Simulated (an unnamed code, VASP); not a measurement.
# KCrCl3: VASP beside the unnamed code

One calculation is typed for both programs; each brings its own data sets. How far apart do they land? The cell is generated by rule, not measured, and may not be a known phase. The two relaxations start from unlike cells of this crystal (the structure described is the unnamed code's start), so only their ends are compared.

Calculated with the unnamed code; plane waves, with VASP 6.6.1 beside it; LDA.

The structure was built from a prototype and need not be the compound's stable phase.

## (1) The starting structure

Symmetry: Pm-3m, No. 221, cubic system. Conventional cell: a = 5.168 Å, b = 5.168 Å, c = 5.168 Å, α = 90.00°, β = 90.00°, γ = 90.00°. Nearest to K lie 12 Cl at 3.65 Å. Nearest to Cr lie 6 Cl at 2.58 Å. Nearest to Cl lie 2 Cr at 2.58 Å and 4 K at 3.65 Å. Farther neighbours and most contacts between anions are not listed.

## (2) VASP: relaxation of cell and atoms, LDA

The relaxed volume is the usual yardstick between codes: in a stiff, nearly cubic crystal its relative difference is about their pressure difference at one cell divided by the bulk modulus.

Lines of VASP's logs that name or quote its potential files are left out.

Input file INCAR:

```
SYSTEM = KCrCl3
PREC = Accurate
ENCUT = 500
EDIFF = 1E-07
NELM = 120
ISMEAR = -1
SIGMA = 0.02
LREAL = .FALSE.
ALGO = Normal
GGA = PW92
NBANDS = 27
LASPH = .TRUE.
LORBIT = 11
LWAVE = .FALSE.
LCHARG = .FALSE.
ISIF = 3
IBRION = 2
NSW = 80
EDIFFG = -0.005
GGA_COMPAT = .FALSE.
NELMIN = 4
KPAR = 2
```

Input file POSCAR:

```
KCrCl3
1.0
    4.6181636817      0.0000000000      0.0000000000
    0.0000000000      4.6181636817      0.0000000000
    0.0000000000      0.0000000000      4.6181636817
K Cr Cl
1 1 3
Direct
    0.0000000000      0.0000000000      0.0000000000
    0.5000000000      0.5000000000      0.5000000000
    0.5000000000      0.5000000000      0.0000000000
    0.5000000000      0.0000000000      0.5000000000
    0.0000000000      0.5000000000      0.5000000000
```

Input file KPOINTS:

```
Automatic mesh
0
Gamma
4 4 4
0 0 0
```

Potentials, in the order of the species: K_sv, Cr_pv and Cl (LDA family, release 64).

Started as:

```bash
> mpirun -np 2 vasp_std
```

Numbers of over 12 decimals in the logs are rounded to 6 here.

What it wrote:

```text
[banner, memory and clock lines left out]
running    2 mpi-ranks, on    1 nodes
 distrk:  each k-point on    1 cores,    2 groups
 distr:  one band on    1 cores,    1 groups

 POSCAR found type information on POSCAR K CrCl
 POSCAR found :  3 types and       5 ions
|                                                                             |
|               ----> ADVICE to this user running VASP <----                  |
|                                                                             |
|     You enforced a specific xc type in the INCAR file but a different       |
|     [... a line on the potential file left out ...]
|     I HOPE YOU KNOW WHAT YOU ARE DOING!                                     |
|                                                                             |

 LDA part: xc-table for (Slater(with rela. corr.)+PW92), standard interpolation
 POSCAR, INCAR and KPOINTS ok, starting setup
 FFT: planning ... GRIDC
 FFT: planning ... GRID_SOFT
 FFT: planning ... GRID
 WAVECAR not read
 entering main loop
       N       E                     dE             d eps       ncg     rms          rms(c)
DAV:   1     0.396587888787E+03    0.39659E+03   -0.21116E+04   548   0.147E+03
DAV:   2     0.100664250962E+02   -0.38652E+03   -0.37702E+03   603   0.403E+02
DAV:   3    -0.240540143552E+02   -0.34120E+02   -0.33686E+02   640   0.113E+02
DAV:   4    -0.251999887306E+02   -0.11460E+01   -0.11411E+01   845   0.205E+01
DAV:   5    -0.252241127266E+02   -0.24124E-01   -0.24085E-01   725   0.265E+00    0.121E+01
DAV:   6    -0.243052146837E+02    0.91890E+00   -0.18090E+01   703   0.291E+01    0.802E+00
DAV:   7    -0.237590072214E+02    0.54621E+00   -0.40433E+00   666   0.183E+01    0.452E+00
DAV:   8    -0.237342388021E+02    0.24768E-01   -0.15673E-01   629   0.234E+00    0.990E-01
DAV:   9    -0.237330727052E+02    0.11661E-02   -0.14774E-02   824   0.685E-01    0.298E-01
DAV:  10    -0.237330264811E+02    0.46224E-04   -0.12615E-03   757   0.257E-01    0.123E-01
DAV:  11    -0.237330050610E+02    0.21420E-04   -0.15384E-04   760   0.111E-01    0.579E-02
DAV:  12    -0.237330025099E+02    0.25511E-05   -0.29387E-05   744   0.293E-02    0.537E-03
DAV:  13    -0.237330027141E+02   -0.20416E-06   -0.29207E-06   760   0.922E-03    0.277E-03
DAV:  14    -0.237330027408E+02   -0.26703E-07   -0.72477E-08   480   0.220E-03
   1 F= -.23733003E+02 E0= -.23726025E+02  d E =-.237330E+02
 curvature:   0.00 expect dE= 0.000E+00 dE for cont linesearch  0.000E+00
 trial: gam= 0.00000 g(F)=  0.000E+00 g(S)=  0.110E-03 ort = 0.000E+00 (trialstep = 0.100E+01)
 search vector abs. value=  0.110E-03
 bond charge predicted
       N       E                     dE             d eps       ncg     rms          rms(c)
DAV:   1    -0.237342688278E+02   -0.12661E-02   -0.26831E-02   599   0.147E+00    0.249E-01
DAV:   2    -0.237333529965E+02    0.91583E-03   -0.70691E-03   605   0.726E-01    0.101E-01
DAV:   3    -0.237330933137E+02    0.25968E-03   -0.12101E-03   642   0.313E-01    0.558E-02
DAV:   4    -0.237330493049E+02    0.44009E-04   -0.24183E-04   680   0.100E-01    0.366E-02
DAV:   5    -0.237330472419E+02    0.20629E-05   -0.11570E-05   786   0.236E-02    0.171E-02
DAV:   6    -0.237330467222E+02    0.51975E-06   -0.39723E-06   877   0.102E-02    0.329E-03
DAV:   7    -0.237330467211E+02    0.10546E-08   -0.54687E-07   658   0.394E-03
   2 F= -.23733047E+02 E0= -.23726072E+02  d E =-.439804E-04
 trial-energy change:   -0.000044  1 .order   -0.000045   -0.000110    0.000020
 step:   0.8395(harm=  0.8478)  dis= 0.00000  next Energy=   -23.733048 (dE=-0.456E-04)
 reached required accuracy - stopping structural energy minimisation
```

OUTCAR, selected parts (step 2):

```text
ion  position               nearest neighbor table
   1  0.000  0.000  0.000-
   2  0.500  0.500  0.500-   3 2.31   4 2.31   5 2.31   3 2.31   4 2.31   5 2.31
   3  0.500  0.500  0.000-   2 2.31   2 2.31
   4  0.500  0.000  0.500-   2 2.31   2 2.31
   5  0.000  0.500  0.500-   2 2.31   2 2.31

  LATTYP: Found a simple cubic cell.
 ALAT       =     4.6181636817

 Subroutine GETGRP returns: Found 48 space group operations
 (whereof 48 operations were pure point group operations)

The static configuration has the point symmetry O_h .

 Found     10 irreducible k-points:

   k-points           NKPTS =     10   k-points in BZ     NKDIM =     10   number of bands    NBANDS=     27

   dimension x,y,z NGX =    36 NGY =   36 NGZ =   36
   dimension x,y,z NGXF=    72 NGYF=   72 NGZF=   72

   ENCUT  =  500.0 eV  36.75 Ry    6.06 a.u.   8.42  8.42  8.42*2*pi/ulx,y,z

   NELECT =      42.0000    total number of electrons

 k-points in reciprocal lattice and weights: Automatic mesh
   0.00000000  0.00000000  0.00000000       0.016
   0.25000000  0.00000000  0.00000000       0.094
   0.50000000  0.00000000  0.00000000       0.047
   0.25000000  0.25000000  0.00000000       0.188
   0.50000000  0.25000000  0.00000000       0.188
   0.50000000  0.50000000  0.00000000       0.047
   0.25000000  0.25000000  0.25000000       0.125
   0.50000000  0.25000000  0.25000000       0.188
   0.50000000  0.50000000  0.25000000       0.094
   0.50000000  0.50000000  0.50000000       0.016

 average (electrostatic) potential at core
       1 -32.3142       2 -72.3731       3 -95.9089       4 -95.9089       5 -95.9089

 E-fermi :   5.0097

 k-point     1 :       0.0000    0.0000    0.0000
  band No.  band energies     occupation
    ...
     20       3.7710      2.00000
     21       3.7710      2.00000
     22       3.7710      2.00000
     23       4.7193      2.00000
     24       4.7193      2.00000
     25       7.4991      0.00000
     26       8.4726      0.00000
     27       8.4726      0.00000

 k-point     2 :       0.2500    0.0000    0.0000
  band No.  band energies     occupation
    ...
     19       1.2680      2.00000
     20       3.7991      2.00000
     21       4.4631      2.00000
     22       4.4631      2.00000
     23       4.7282      2.00000
     24       5.4512      0.00000
     25       8.3776      0.00000
     26       9.0340      0.00000
     27       9.3379      0.00000

 k-point     3 :       0.5000    0.0000    0.0000
  band No.  band energies     occupation
    ...
     17       0.4208      2.00000
     18       1.1788      2.00000
     19       1.1788      2.00000
     20       3.8276      2.00000
     21       4.7351      2.00000
     22       5.0347      0.44572
     23       5.0347      0.44558
     24       5.8494      0.00000
     25       9.7298      0.00000
     26       9.7831      0.00000
    ...

  Total        0.0110927      0.0110927      0.0110927      0.0000000      0.0000000     -0.0000000
  in kB        0.1807661      0.1807661      0.1807661      0.0000000      0.0000000     -0.0000000
  external PRESSURE =       0.1807661 kB  Pullay stress =       0.0000000 kB

  energy-cutoff  :      500.00
  volume of cell :       98.32
      direct lattice vectors                 reciprocal lattice vectors
     4.615411188  0.000000000  0.000000000     0.216665419  0.000000000  0.000000000
    -0.000000000  4.615411188  0.000000000    -0.000000000  0.216665419 -0.000000000
    -0.000000000  0.000000000  4.615411188    -0.000000000 -0.000000000  0.216665419

 POSITION                                       TOTAL-FORCE (eV/Angst)
 -----------------------------------------------------------------------------------
      0.00000      0.00000      0.00000         0.000000      0.000000      0.000000
      2.30771      2.30771      2.30771        -0.000000      0.000000      0.000000
      2.30771      2.30771      0.00000         0.000000      0.000000      0.000000
      2.30771      0.00000      2.30771         0.000000      0.000000      0.000000
     -0.00000      2.30771      2.30771         0.000000      0.000000      0.000000
 -----------------------------------------------------------------------------------
    total drift:                                0.000000      0.000000      0.000000

  FREE ENERGIE OF THE ION-ELECTRON SYSTEM (eV)
  ---------------------------------------------------
  free  energy   TOTEN  =       -23.7330467211 eV

  energy  without entropy=      -23.7190966918  energy(sigma->0) =      -23.72607171

 reached required accuracy - stopping structural energy minimisation

 total charge
# of ion       s       p       d       tot
------------------------------------------
    1        1.952   5.558   0.029   7.539
    2        0.230   6.245   4.327  10.802
    3        1.590   3.544   0.000   5.134
    4        1.590   3.544   0.000   5.134
    5        1.590   3.544   0.000   5.134
--------------------------------------------------
tot          6.952  22.434   4.356  33.742

[... 3 further parts left out ...]
```

CONTCAR:

```
KCrCl3
   1.00000000000000
     4.6154111879881103    0.0000000000000000    0.0000000000000000
    -0.0000000000000000    4.6154111879881103    0.0000000000000000
    -0.0000000000000000    0.0000000000000000    4.6154111879881103
  K               Cr              Cl
     1     1     3
Direct
     0.0000000000000000    0.0000000000000000    0.0000000000000000
     0.5000000000000000    0.5000000000000000    0.5000000000000000
     0.5000000000000000    0.5000000000000000    0.0000000000000000
     0.5000000000000000    0.0000000000000000    0.5000000000000000
     0.0000000000000000    0.5000000000000000    0.5000000000000000
```

This run has no spin polarisation, so a moment on Cr, if there is one, isn't seen. Oxides and halides of Cr are often magnetic insulators, and a metal at this level, without U or exact exchange, may be an artefact.

## (3) the unnamed code: relaxation of cell and atoms, LDA

The unnamed code runs on its default PAW (the set named soft_2) files.

Its own start cell and the same functional (in two slightly different forms), mesh and smearing now go to the unnamed code, which takes its cutoff from its data sets.

Input file input.yaml:

```yaml
crystal:
  lattice:
    - [5.1678, 0.0, 0.0]
    - [0.0, 5.1678, 0.0]
    - [0.0, 0.0, 5.1678]
  atoms:
    - { symbol: K, position: [0.0, 0.0, 0.0] }
    - { symbol: Cr, position: [0.5, 0.5, 0.5] }
    - { symbol: Cl, position: [0.5, 0.5, 0.0] }
    - { symbol: Cl, position: [0.5, 0.0, 0.5] }
    - { symbol: Cl, position: [0.0, 0.5, 0.5] }
kpoints:
  mp_grid: { grid: [4, 4, 4] }
hamiltonian:
  xc: lda
scf:
  occupations: { method: fermi_dirac, width: 0.02 }
relax:
  f_tol: 0.01
  max_steps: 80
  cell: {}
```

Started as:

```bash
> dft run input.yaml --threads 4 --pin off --max-ram 9216MiB --backend cpu --events-out ev --progress --plain --runs-dir out
```

What it wrote:

```text
Engine: dft, aarch64-unknown-linux-gnu
Pseudopotentials: kind: paw
Pseudopotential: K, paw, valence charge 9, recommended cutoff 420 eV (normal), K.paw
Pseudopotential: Cr, paw, valence charge 14, recommended cutoff 420 eV (normal), Cr.paw
Pseudopotential: Cl, paw, valence charge 7, recommended cutoff 420 eV (normal), Cl.paw
Functional definition: SPW92
  exchange = slater_x
  correlation = pw_c
Crystal: 5 atoms, lattice volume = 138.012 Å³
Basis set: ecut = 420 eV, 2721 PW (Γ)
Bands: 27, of which v1, the nominal top of the filled ones, is band 22 counted from 1 (21 counted from 0)
Symmetry: 48 space group operations
Space group: Pm-3m (ITA 221), of the structure as read, at distance tolerance 5.2e-5 Å
k-points: 10 of 64
Non-local potential: K, projectors of the file, l = 0: 3, l = 1: 2, l = 2: 2
Non-local potential: Cr, projectors of the file, l = 0: 3, l = 1: 2, l = 2: 3, l = 3: 1
Non-local potential: Cl, projectors of the file, l = 0: 2, l = 1: 2, l = 2: 2
PAW form: soft (Blöchl's): semilocal exchange-correlation on the pseudo side does not see the compensation charge
PAW frozen core: K, regenerated for the run's functional, and the local potential with it (the file was generated under x = pbe(κ = 0.804, μ = 0.219515), c = pbe(β = 0.066725))
PAW frozen core: Cr, regenerated for the run's functional, and the local potential with it (the file was generated under x = pbe(κ = 0.804, μ = 0.219515), c = pbe(β = 0.066725))
PAW frozen core: Cl, regenerated for the run's functional, and the local potential with it (the file was generated under x = pbe(κ = 0.804, μ = 0.219515), c = pbe(β = 0.066725))
PAW one-centre angular grid: K, 110 points (default); XC on 64 Gauss nodes
PAW one-centre angular grid: Cr, 590 points (default); XC on 64 Gauss nodes
PAW one-centre angular grid: Cl, 110 points (default); XC on 64 Gauss nodes
Initial density: superposition of atomic densities (neutral atoms: chi_scale 0, normalization atom), corrected by the library's trained network
Initial wavefunctions: pseudopotential atomic-orbital guess
Functional: x = slater, c = lda
SCF iter   1: F=—  HF=-7955.054890 eV  |F-HF|=—  |Δ(HF+E_count)|=         —  Δρ=1.91e-2  dr2=2.17e-1  ethr=1.77e-3  ⟨swp⟩=7.1  Hψ=1164  notcnv=0
preconditioner: auto → LDOS  [metal: Δε(μ)=0.019 eV  Ē_g=9.128 eV  σ=0.020 eV  W_gap=0.24  n_scr=26 (ndim 8)  ℏωp=18.4 eV  f_vac=0.067  D(μ)=19.62/eV (n_scr^D=304)  β→1.0]
SCF iter   2: F=—  HF=-7955.020581 eV  |F-HF|=—  |Δ(HF+E_count)|=   3.43e-2  Δρ=1.09e-2  dr2=6.21e-2  ethr=4.94e-4  ⟨swp⟩=3.0  Hψ=617  notcnv=0
SCF iter   3: F=—  HF=-7955.007688 eV  |F-HF|=—  |Δ(HF+E_count)|=   1.29e-2  Δρ=3.02e-3  dr2=2.07e-2  ethr=1.41e-4  ⟨swp⟩=2.1  Hψ=354  notcnv=0
SCF iter   4: F=—  HF=-7955.006031 eV  |F-HF|=—  |Δ(HF+E_count)|=   1.66e-3  Δρ=2.53e-3  dr2=1.09e-2  ethr=4.72e-5  ⟨swp⟩=1.9  Hψ=288  notcnv=0
SCF iter   5: F=—  HF=-7955.004191 eV  |F-HF|=—  |Δ(HF+E_count)|=   1.84e-3  Δρ=7.47e-4  dr2=1.23e-3  ethr=2.47e-5  ⟨swp⟩=2.0  Hψ=326  notcnv=0
SCF iter   6: F=—  HF=-7955.004018 eV  |F-HF|=—  |Δ(HF+E_count)|=   1.73e-4  Δρ=2.27e-4  dr2=6.86e-5  ethr=2.80e-6  ⟨swp⟩=2.0  Hψ=340  notcnv=0
SCF iter   7: F=—  HF=-7955.004012 eV  |F-HF|=—  |Δ(HF+E_count)|=   6.37e-6  Δρ=3.30e-5  dr2=1.55e-6  ethr=1.56e-7  ⟨swp⟩=2.0  Hψ=483  notcnv=0
SCF iter   8: F=-7955.004012 eV  HF=-7955.004012 eV  |F-HF|=8.22e-9  |Δ(HF+E_count)|=   1.70e-8  Δρ=4.95e-6  dr2=2.33e-8  ethr=2.27e-10  ⟨swp⟩=3.0  Hψ=1113  notcnv=0
SCF 1 converged in 8 iterations: F = -7955.004012 eV  dr2 = 2.33e-8
  greatest PAW one-centre occupation: 1.000 electrons in one spin orbital (limit 2), on the Cr atom at site 1 (counted from 0), in its partial waves of l = 0
relax step   1: F+E_penalty+E_count = -7955.00401202 eV  Δ(F+E_penalty+E_count) = +0.000e0 eV  max|allowed force component| = 9.585e-29 eV/Å  Δτ_max = 0.0000 Å  P = -9.380 GPa  Ω = 138.012 Å³  (8 SCF iters, dr2 threshold 1.00e-7 eV, accepted)
[...]
relax step   3: F+E_penalty+E_count = -7956.61052806 eV  Δ(F+E_penalty+E_count) = -5.628e-1 eV  max|allowed force component| = 5.122e-29 eV/Å  Δτ_max = 0.0000 Å  P = -1.851 GPa  Ω = 101.452 Å³  energy of the carried Pulay correction = +3.738e-3 eV  (7 SCF iters, dr2 threshold 5.00e-7 eV, accepted)
[...]
relax step   4: F+E_penalty+E_count = -7956.62616109 eV  Δ(F+E_penalty+E_count) = -1.563e-2 eV  max|allowed force component| = 1.165e-28 eV/Å  Δτ_max = 0.0000 Å  P = +0.924 GPa  Ω = 96.855 Å³  energy of the carried Pulay correction = +4.291e-3 eV  (7 SCF iters, dr2 threshold 5.00e-7 eV, accepted)
[...]
relax step   5: F+E_penalty+E_count = -7956.62996372 eV  Δ(F+E_penalty+E_count) = -3.803e-3 eV  max|allowed force component| = 1.517e-29 eV/Å  Δτ_max = 0.0000 Å  P = -0.000 GPa  Ω = 98.253 Å³  energy of the carried Pulay correction = +4.121e-3 eV  (6 SCF iters, dr2 threshold 5.00e-7 eV, accepted)
[...]
relax step   6: F+E_penalty+E_count = -7956.62782739 eV  Δ(F+E_penalty+E_count) = +2.136e-3 eV  max|allowed force component| = 1.194e-29 eV/Å  Δτ_max = 0.0000 Å  P = -0.009 GPa  Ω = 98.253 Å³  stress off target by 9.07e-3 GPa  SCF on the basis re-selected at this cell (its energy is not comparable with the rows above)  (7 SCF iters)
basis re-selected at this cell: Δ(F+E_penalty+E_count) = +2.136e-3 eV, ΔP = -0.009 GPa vs the last step (what re-selecting the basis moved, of the pressure what is left beyond the Pulay correction that the steps carried, after the strain that the cell walked since its last selection, with what the two solves' SCF thresholds leave and, on support functions, any second-order correction that the steps lacked; it is no measure of the basis error at this ecutwfc). The dense FFT grid was sized anew with the basis: this SCF ran on 32×32×32 points, the steps before it on 36×36×36, so part of this shift can come from that change (see relax.cell in the input reference). [rest of the remark cut]
SCF converged after 7 iterations
Free energy (F): -7956.627827 eV
Harris-Foulkes:  -7956.627827 eV  (|F-HF|=9.09e-13)
Internal energy: -7956.613898 eV  (E = F + TS)
E sigma→0 (E₀):  -7956.620863 eV
Entropy (-TS):   -0.013930 eV (-2.786 meV/atom)
Fermi energy:    8.274199 eV
--- Per-component energies (eV) ---
  E_band       = -379.507794
  E_kinetic    = 1086.985014
  E_local      = -3305.282142  (includes V_loc(G=0)·N_el)
  E_nonlocal   = 193.098521
  E_hartree    = 1310.444143
  E_xc         = -590.429844
  E_vxc        = -707.137036  (∫ρ·V_xc dr)
  E_paw        = -3761.450089  (= ΣΔE_a)
  E_vpaw       = -268.061106  (= ΣTr[D̂ρ^β])
  E_aug_tail   = 0.000652  (compensation charges beyond the density's cutoff)
  E_ewald      = -2891.174254
  E_core_change = 1.194100  (= ΣΔE_core)
  E_smearing   = -0.013930  (= −TS)
  E_closure    = 0.000000  (closes the sum)
  Σ components = -7956.627827   (vs F -7956.627827, Δ=0.00e0)
--- Forces (eV/Å), atoms counted from 1 ---
  atom   1  K     -0.00000000     0.00000000     0.00000000
  atom   2  Cr    -0.00000000    -0.00000000    -0.00000000
  atom   3  Cl     0.00000000    -0.00000000    -0.00000000
  atom   4  Cl     0.00000000     0.00000000     0.00000000
  atom   5  Cl    -0.00000000    -0.00000000     0.00000000
  max |Σ_I F_I| component: 1.39e-29 eV/Å
--- Stress (GPa, compression-positive) ---
       -0.009066       0.000000       0.000000
        0.000000      -0.009066      -0.000000
        0.000000      -0.000000      -0.009066
  P = ⅓ Tr σ = -0.0091 GPa (-0.091 kbar)
--- Relaxed structure (5 steps of the walk, 5 accepted, 1 SCFs on fresh bases) ---
  F+E_penalty+E_count = -7956.62782739 eV   max|allowed force component| = 1.194e-29 eV/Å   (the final SCF, on the basis selected at the relaxed cell)
  cell:  # Å, volume = 98.2526 Å³
    - [4.614394, 0, 0]
    - [0, 4.614394, 0]
    - [0, 0, 4.614394]
  atoms:
    - { symbol: K, position: [0, 0, 0] }
    - { symbol: Cr, position: [0.5, 0.5, 0.5] }
    - { symbol: Cl, position: [0.5, 0.5, 0] }
    - { symbol: Cl, position: [0.5, 0, 0.5] }
    - { symbol: Cl, position: [0, 0.5, 0.5] }
```

Elapsed: 4 s, on 4 threads of Arm Neoverse V1, shared host; peak memory 0.43 GiB.

## (4) Side by side

Known differences besides the potentials themselves: the data sets hold 44 valence electrons in the unnamed code (on its default PAW (the set named soft_2) files) and 42 in VASP; the cutoff is 420 eV in the unnamed code and 500 eV in VASP; VASP's log shows a relativistic correction to its local exchange, the unnamed code's none; the unnamed code adds a Pulay correction to the stress that steers its cell, VASP none. Total energies have different zeros and are not compared.

Both answers:

| quantity | unnamed code | VASP | difference |
| --- | --- | --- | --- |
| volume (Å³) | 98.25 | 98.32 | -0.07 % |
| edge a after relaxation, in the typed setting (Å) | 4.614 | 4.615 | -0.02 % |

## (5) Results

| Property | Result |
| --- | --- |
| difference in volume (relaxation of cell and atoms, LDA) | -0.066 % |

In words: The difference in volume is -0.066 % (relaxation of cell and atoms, LDA), within the 1.2 % picked in this series as the mark of a large difference, as far as the stopping tolerances let one tell. The data sets hold unlike numbers of valence electrons (44 in the unnamed code and 42 in VASP), so part of the differences may come from the potentials. How closely two codes agree says nothing of how well the functional describes the real material.

[Lines on the potential files, build, host, timing and source positions are cut from VASP's logs without a mark.]

[Logs are printed without paths, hosts, clocks, repeated set-up lines and the standing remarks that a program may print on its own settings, such as how far it seeks lower states.]

[Hosts, paths, dates, database ids (printed as entryN), source tags and the programs' standing remarks are cut or masked in the printed files.]

[VASP runs that did not converge can be left out without a line of their own.]
